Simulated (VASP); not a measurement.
Level of theory: PBE GGA, VASP's PBE PAW potentials (set 64) (plane waves; VASP).

VASP input:

POSCAR:
```
TaC
1
    0.0000000000     2.2339000000     2.2339000000
    2.2339000000     0.0000000000     2.2339000000
    2.2339000000     2.2339000000     0.0000000000
Ta C
1 1
Direct
  0.0131300000  -0.0119580000  -0.0219020000
  0.4868700000   0.5119580000   0.5219020000
```

KPOINTS:
```
Automatic
0
Gamma
 9 9 9
```

INCAR:
```
# general
SYSTEM   =  TaC
PREC     =  Accurate
ENCUT    =  400   # plane-wave cut-off (eV)
LREAL    =  .FALSE.   # projection in real space or not
LASPH    =  .TRUE.

# electronic loop
EDIFF    =  1E-6   # SCF stop (eV)
NELM     =  100   # most electronic steps
ALGO     =  Normal
LMAXMIX  =  6   # l cut-off of mixed one-centre charges

# smearing
ISMEAR   =  0   # Gaussian
SIGMA    =  0.05   # width (eV)

# functional
GGA      =  PE   # PBE

# ions
ISIF     =  2

# output
LWAVE    =  .FALSE.
LCHARG   =  .FALSE.
```

POTCAR, in this order: Ta_pv C (PBE.64 set). Program: vasp_std.

What VASP printed:

OSZICAR:
```
       N       E                     dE             d eps       ncg     rms          rms(c)
DAV:   1     0.624336558967E+02    0.62434E+02   -0.71795E+03  8046   0.110E+03
DAV:   2    -0.227396813282E+02   -0.85173E+02   -0.81359E+02  9091   0.282E+02
DAV:   3    -0.254946582919E+02   -0.27550E+01   -0.27000E+01 10263   0.467E+01
DAV:   4    -0.255321845239E+02   -0.37526E-01   -0.37383E-01  9558   0.498E+00
DAV:   5    -0.255328186775E+02   -0.63415E-03   -0.63000E-03 10403   0.507E-01    0.253E+01
DAV:   6    -0.221216865925E+02    0.34111E+01   -0.16129E+01  8732   0.319E+01    0.971E+00
DAV:   7    -0.220707941282E+02    0.50892E-01   -0.31689E-01  9499   0.518E+00    0.587E+00
DAV:   8    -0.220465825679E+02    0.24212E-01   -0.63584E-02  8912   0.243E+00    0.397E-01
DAV:   9    -0.220454274689E+02    0.11551E-02   -0.92872E-03  9399   0.640E-01    0.184E-01
DAV:  10    -0.220452611415E+02    0.16633E-03   -0.13701E-03  9201   0.353E-01    0.315E-02
DAV:  11    -0.220452484601E+02    0.12681E-04   -0.57286E-05  9579   0.814E-02    0.187E-02
DAV:  12    -0.220452465233E+02    0.19368E-05   -0.60971E-06  9566   0.254E-02    0.556E-03
DAV:  13    -0.220452463270E+02    0.19633E-06   -0.22088E-07  4624   0.593E-03
   1 F= -.22045246E+02 E0= -.22044433E+02  d E =-.162753E-02
```

**OUTCAR**
```
------------------------ aborting loop because EDIFF is reached ----------------------------------------
  FORCE on cell =-STRESS in cart. coord.  units (eV):
  Direction    XX          YY          ZZ          XY          YZ          ZX
  --------------------------------------------------------------------------------------
  Total        1.2951136      0.4514964      0.4013462      0.0356801      0.0009981     -0.0067836
  in kB       93.0673357     32.4446933     28.8408832      2.5639862      0.0717260     -0.4874703
  external PRESSURE =      51.4509707 kB  Pullay stress =       0.0000000 kB
  volume of cell :       22.30
      direct lattice vectors                 reciprocal lattice vectors
     0.000000000  2.233900000  2.233900000    -0.223823806  0.223823806  0.223823806
     2.233900000  0.000000000  2.233900000     0.223823806 -0.223823806  0.223823806
     2.233900000  2.233900000  0.000000000     0.223823806  0.223823806 -0.223823806
  FREE ENERGIE OF THE ION-ELECTRON SYSTEM (eV)
  ---------------------------------------------------
  free  energy   TOTEN  =       -22.0452463270 eV

  energy  without entropy=      -22.0436187943  energy(sigma->0) =      -22.04443256
```
(Selected blocks of OUTCAR.)

At this cut-off the stress carries a Pulay error, which pulls relaxed volumes low.

The structure comes from a computed database's TaC entry; how it stands against other phases isn't given here. The cell was not relaxed at this level, atoms are displaced from their ideal sites. The electron count is odd and the run is not spin-polarised, which forces a metal.
